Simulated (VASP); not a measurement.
```
NbC
1.0
    0.00000     2.24131     2.24131
    2.24131     0.00000     2.24131
    2.24131     2.24131     0.00000
Nb C
1 1
Cartesian
  0.00000   0.00000   0.00000
  2.24131   2.24131   2.24131
```

Computed with PBE GGA, VASP's PBE PAW potentials (set 64) (plane waves; VASP 6.6.1). Run with 600 eV cut-off, 14×14×14 Γ-centred mesh, first-order Methfessel-Paxton smearing of 0.10 eV, potentials Nb_sv C.

Each row applies one change to this cell, which was relaxed at other settings and keeps the small stress of the first row; at a fixed cut-off the stress holds a Pulay part, so it need not integrate to ΔE exactly. Stress is in GPa, positive when the cell is compressed.

```json
[
 {"change": "none", "ΔE (meV/atom)": "0.0", "σxx": "-0.09", "σyy": "-0.09", "σzz": "-0.09", "largest shear component, with its sign (GPa)": "0.00"},
 {"change": "biaxial strain of +2.0 % in the xy plane", "ΔE (meV/atom)": "19.9", "σxx": "-13.88", "σyy": "-13.88", "σzz": "-4.61", "largest shear component, with its sign (GPa)": "0.00"},
 {"change": "biaxial strain of -3.0 % in the xy plane", "ΔE (meV/atom)": "[?]", "σxx": "[?]", "σyy": "[?]", "σzz": "[?]", "largest shear component, with its sign (GPa)": "[?]"},
 {"change": "isotropic strain of -1.5 %", "ΔE (meV/atom)": "22.9", "σxx": "14.91", "σyy": "14.91", "σzz": "14.91", "largest shear component, with its sign (GPa)": "0.00"},
 {"change": "uniaxial strain of -3.0 % along y", "ΔE (meV/atom)": "[?]", "σxx": "[?]", "σyy": "[?]", "σzz": "[?]", "largest shear component, with its sign (GPa)": "[?]"},
 {"change": "biaxial strain of +1.0 % in the xy plane", "ΔE (meV/atom)": "5.0", "σxx": "-7.36", "σyy": "-7.36", "σzz": "-2.57", "largest shear component, with its sign (GPa)": "0.00"}
]
```

Task: What belongs in the gaps?

Result: 
- uniaxial strain of -3.0 % along y, ΔE (meV/atom): 23.5
- uniaxial strain of -3.0 % along y, σxx: 3.58
- uniaxial strain of -3.0 % along y, σyy: 23.69
- uniaxial strain of -3.0 % along y, σzz: 3.58
- uniaxial strain of -3.0 % along y, largest shear component, with its sign (GPa): 0.00
- biaxial strain of -3.0 % in the xy plane, ΔE (meV/atom): 55.0
- biaxial strain of -3.0 % in the xy plane, σxx: 28.30
- biaxial strain of -3.0 % in the xy plane, σyy: 28.30
- biaxial strain of -3.0 % in the xy plane, σzz: 7.56
- biaxial strain of -3.0 % in the xy plane, largest shear component, with its sign (GPa): 0.00

Failed runs are left out, and for metals the shear rows, which the mesh's noise covers.

The compound is NbC in the rock salt structure. The electron count is odd and the run is not spin-polarised, which forces a metal.
